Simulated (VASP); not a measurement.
OSZICAR of a VASP run on Hf32O65:

**OSZICAR**
```
...
RMM:   2    -0.983673030857E+03   -0.11656E-02   -0.13173E-02   624   0.225E-01    0.788E-02
RMM:   3    -0.983673084609E+03   -0.53752E-04   -0.17168E-03   683   0.629E-02    0.451E-02
RMM:   4    -0.983673071466E+03    0.13143E-04   -0.25104E-04   656   0.246E-02    0.173E-02
RMM:   5    -0.983673076341E+03   -0.48751E-05   -0.56731E-05   484   0.943E-03
 106 F= -.98367308E+03 E0= -.98367308E+03  d E =-.709519E-02
       N       E                     dE             d eps       ncg     rms          rms(c)
DAV:   1    -0.983667672512E+03    0.53990E-02   -0.58448E+00   648   0.510E+00    0.573E-01
RMM:   2    -0.983677348097E+03   -0.96756E-02   -0.11041E-01   624   0.649E-01    0.225E-01
RMM:   3    -0.983677748498E+03   -0.40040E-03   -0.14443E-02   684   0.182E-01    0.131E-01
RMM:   4    -0.983677605998E+03    0.14250E-03   -0.21428E-03   648   0.720E-02    0.511E-02
RMM:   5    -0.983677651484E+03   -0.45486E-04   -0.59015E-04   747   0.285E-02    0.371E-02
RMM:   6    -0.983677655714E+03   -0.42297E-05   -0.47545E-05   481   0.109E-02
 107 F= -.98367766E+03 E0= -.98367766E+03  d E =-.457937E-02
       N       E                     dE             d eps       ncg     rms          rms(c)
DAV:   1    -0.983677119821E+03    0.53166E-03   -0.49663E-01   696   0.149E+00    0.166E-01
RMM:   2    -0.983677936832E+03   -0.81701E-03   -0.93257E-03   624   0.188E-01    0.652E-02
RMM:   3    -0.983677973657E+03   -0.36825E-04   -0.12502E-03   685   0.530E-02    0.382E-02
RMM:   4    -0.983677962586E+03    0.11071E-04   -0.17917E-04   649   0.208E-02    0.152E-02
RMM:   5    -0.983677965957E+03   -0.33715E-05   -0.42803E-05   443   0.831E-03
 108 F= -.98367797E+03 E0= -.98367797E+03  d E =-.488962E-02
       N       E                     dE             d eps       ncg     rms          rms(c)
DAV:   1    -0.983671304462E+03    0.66581E-02   -0.61976E+00   640   0.523E+00    0.591E-01
RMM:   2    -0.983681725044E+03   -0.10421E-01   -0.11735E-01   624   0.668E-01    0.239E-01
RMM:   3    -0.983682214283E+03   -0.48924E-03   -0.15454E-02   683   0.187E-01    0.139E-01
RMM:   4    -0.983682073459E+03    0.14082E-03   -0.22781E-03   646   0.752E-02    0.495E-02
RMM:   5    -0.983682124387E+03   -0.50928E-04   -0.62288E-04   747   0.291E-02    0.369E-02
RMM:   6    -0.983682129370E+03   -0.49832E-05   -0.49420E-05   476   0.107E-02
 109 F= -.98368213E+03 E0= -.98368213E+03  d E =-.416341E-02
       N       E                     dE             d eps       ncg     rms          rms(c)
DAV:   1    -0.983682005300E+03    0.11909E-03   -0.13494E-01   744   0.771E-01    0.858E-02
RMM:   2    -0.983682228679E+03   -0.22338E-03   -0.25198E-03   624   0.976E-02    0.350E-02
RMM:   3    -0.983682240922E+03   -0.12243E-04   -0.35280E-04   687   0.276E-02    0.208E-02
RMM:   4    -0.983682238412E+03    0.25095E-05   -0.47432E-05   486   0.108E-02
 110 F= -.98368224E+03 E0= -.98368224E+03  d E =-.427245E-02
       N       E                     dE             d eps       ncg     rms          rms(c)
DAV:   1    -0.983676839615E+03    0.54013E-02   -0.53643E+00   648   0.486E+00    0.534E-01
RMM:   2    -0.983685692230E+03   -0.88526E-02   -0.99863E-02   624   0.615E-01    0.216E-01
RMM:   3    -0.983686150631E+03   -0.45840E-03   -0.13424E-02   683   0.173E-01    0.127E-01
RMM:   4    -0.983686055951E+03    0.94680E-04   -0.19598E-03   649   0.680E-02    0.474E-02
RMM:   5    -0.983686101761E+03   -0.45810E-04   -0.50900E-04   749   0.264E-02    0.333E-02
RMM:   6    -0.983686105157E+03   -0.33962E-05   -0.36640E-05   435   0.925E-03
 111 F= -.98368611E+03 E0= -.98368611E+03  d E =-.386674E-02
       N       E                     dE             d eps       ncg     rms          rms(c)
DAV:   1    -0.983685814508E+03    0.28725E-03   -0.29600E-01   680   0.114E+00    0.124E-01
RMM:   2    -0.983686300852E+03   -0.48634E-03   -0.55009E-03   624   0.144E-01    0.504E-02
RMM:   3    -0.983686327861E+03   -0.27009E-04   -0.76290E-04   685   0.407E-02    0.301E-02
RMM:   4    -0.983686323099E+03    0.47619E-05   -0.10642E-04   612   0.158E-02    0.115E-02
RMM:   5    -0.983686325143E+03   -0.20432E-05   -0.20967E-05   387   0.617E-03
 112 F= -.98368633E+03 E0= -.98368633E+03  d E =-.408673E-02
       N       E                     dE             d eps       ncg     rms          rms(c)
DAV:   1    -0.983682500545E+03    0.38226E-02   -0.42245E+00   640   0.431E+00    0.489E-01
RMM:   2    -0.983689563657E+03   -0.70631E-02   -0.80493E-02   624   0.552E-01    0.195E-01
RMM:   3    -0.983689892592E+03   -0.32894E-03   -0.10584E-02   683   0.155E-01    0.116E-01
RMM:   4    -0.983689793029E+03    0.99563E-04   -0.16017E-03   646   0.628E-02    0.435E-02
RMM:   5    -0.983689826766E+03   -0.33737E-04   -0.43070E-04   742   0.243E-02    0.318E-02
RMM:   6    -0.983689830571E+03   -0.38058E-05   -0.36876E-05   438   0.933E-03
 113 F= -.98368983E+03 E0= -.98368983E+03  d E =-.350543E-02
       N       E                     dE             d eps       ncg     rms          rms(c)
DAV:   1    -0.983689766976E+03    0.59790E-04   -0.94101E-02   744   0.642E-01    0.716E-02
RMM:   2    -0.983689921858E+03   -0.15488E-03   -0.17651E-03   624   0.815E-02    0.290E-02
RMM:   3    -0.983689930583E+03   -0.87243E-05   -0.24768E-04   685   0.232E-02    0.177E-02
RMM:   4    -0.983689928824E+03    0.17583E-05   -0.33247E-05   420   0.912E-03
 114 F= -.98368993E+03 E0= -.98368993E+03  d E =-.360368E-02
       N       E                     dE             d eps       ncg     rms          rms(c)
DAV:   1    -0.983687403004E+03    0.25276E-02   -0.33762E+00   640   0.385E+00    0.410E-01
RMM:   2    -0.983693044952E+03   -0.56419E-02   -0.63282E-02   624   0.489E-01    0.162E-01
RMM:   3    -0.983693350527E+03   -0.30557E-03   -0.84229E-03   686   0.137E-01    0.986E-02
RMM:   4    -0.983693270803E+03    0.79724E-04   -0.11961E-03   646   0.543E-02    0.381E-02
RMM:   5    -0.983693296945E+03   -0.26142E-04   -0.33153E-04   745   0.212E-02    0.274E-02
RMM:   6    -0.983693299910E+03   -0.29653E-05   -0.25894E-05   399   0.788E-03
 115 F= -.98369330E+03 E0= -.98369330E+03  d E =-.337109E-02
       N       E                     dE             d eps       ncg     rms          rms(c)
DAV:   1    -0.983691143351E+03    0.21536E-02   -0.17185E+00   640   0.275E+00    0.292E-01
RMM:   2    -0.983694007936E+03   -0.28646E-02   -0.32118E-02   624   0.348E-01    0.116E-01
RMM:   3    -0.983694162640E+03   -0.15470E-03   -0.42790E-03   685   0.977E-02    0.701E-02
RMM:   4    -0.983694123886E+03    0.38754E-04   -0.61071E-04   648   0.386E-02    0.272E-02
RMM:   5    -0.983694137365E+03   -0.13479E-04   -0.16630E-04   684   0.151E-02    0.193E-02
RMM:   6    -0.983694138835E+03   -0.14692E-05   -0.12176E-05   366   0.551E-03
 116 F= -.98369414E+03 E0= -.98369414E+03  d E =-.421001E-02
       N       E                     dE             d eps       ncg     rms          rms(c)
DAV:   1    -0.983691410865E+03    0.27265E-02   -0.33934E+00   640   0.386E+00    0.415E-01
RMM:   2    -0.983697059293E+03   -0.56484E-02   -0.63140E-02   624   0.489E-01    0.160E-01
RMM:   3    -0.983697346237E+03   -0.28694E-03   -0.83162E-03   683   0.137E-01    0.956E-02
RMM:   4    -0.983697274017E+03    0.72220E-04   -0.12083E-03   650   0.540E-02    0.367E-02
RMM:   5    -0.983697300598E+03   -0.26581E-04   -0.31612E-04   740   0.208E-02    0.265E-02
RMM:   6    -0.983697303308E+03   -0.27100E-05   -0.22715E-05   392   0.737E-03
 117 F= -.98369730E+03 E0= -.98369730E+03  d E =-.316447E-02
       N       E                     dE             d eps       ncg     rms          rms(c)
DAV:   1    -0.983693776628E+03    0.35240E-02   -0.25060E+00   640   0.332E+00    0.356E-01
RMM:   2    -0.983697941375E+03   -0.41647E-02   -0.46556E-02   624   0.420E-01    0.137E-01
RMM:   3    -0.983698155467E+03   -0.21409E-03   -0.61634E-03   684   0.118E-01    0.822E-02
RMM:   4    -0.983698101974E+03    0.53493E-04   -0.87901E-04   648   0.462E-02    0.315E-02
RMM:   5    -0.983698122116E+03   -0.20142E-04   -0.23534E-04   724   0.179E-02    0.226E-02
RMM:   6    -0.983698124014E+03   -0.18975E-05   -0.15587E-05   370   0.628E-03
 118 F= -.98369812E+03 E0= -.98369812E+03  d E =-.398518E-02
       N       E                     dE             d eps       ncg     rms          rms(c)
DAV:   1    -0.983695816203E+03    0.23059E-02   -0.29362E+00   640   0.359E+00    0.369E-01
RMM:   2    -0.983700730684E+03   -0.49145E-02   -0.54309E-02   624   0.452E-01    0.143E-01
RMM:   3    -0.983701004263E+03   -0.27358E-03   -0.72115E-03   683   0.126E-01    0.866E-02
RMM:   4    -0.983700939776E+03    0.64487E-04   -0.10047E-03   649   0.494E-02    0.334E-02
RMM:   5    -0.983700962468E+03   -0.22693E-04   -0.26608E-04   729   0.191E-02    0.237E-02
RMM:   6    -0.983700964719E+03   -0.22510E-05   -0.17861E-05   378   0.662E-03
 119 F= -.98370096E+03 E0= -.98370096E+03  d E =-.284071E-02
       N       E                     dE             d eps       ncg     rms          rms(c)
DAV:   1    -0.983700483921E+03    0.47855E-03   -0.65974E-01   672   0.170E+00    0.174E-01
RMM:   2    -0.983701587094E+03   -0.11032E-02   -0.12187E-02   624   0.214E-01    0.678E-02
RMM:   3    -0.983701651110E+03   -0.64016E-04   -0.16427E-03   685   0.599E-02    0.412E-02
RMM:   4    -0.983701636978E+03    0.14132E-04   -0.22106E-04   644   0.232E-02    0.161E-02
RMM:   5    -0.983701641588E+03   -0.46105E-05   -0.53111E-05   474   0.905E-03
 120 F= -.98370164E+03 E0= -.98370164E+03  d E =-.351757E-02
```

Task: Which electronic solver shows in the log?

Result: Each ionic step shown opens with one blocked Davidson iteration (DAV) and then goes on with RMM-DIIS (RMM). The INCAR had ALGO = Fast.

Task: Can the final energy be trusted as converged?

Result: Convergence was not reached. It stopped with EDIFF = 1E-5, NELM = 100, NSW = 120 and EDIFFG = -0.03 after 120 ionic steps (PBE GGA, plane waves, VASP's PBE PAW potentials (set 64)). The run did not end as a converged relaxation.  The cell is charged, with a uniform compensating background. The supercell is sampled at Γ alone, which is coarse: total energies, pressure and levels can be off, energies of defects by several tenths of an eV.

The cell is a supercell with a defect, built from HfO2 (fluorite, the high-temperature cubic form, which is unstable at 0 K; the monoclinic form is the stable one): O_i, charge +2. The run is not spin-polarised, so no state with unpaired spins was tried.
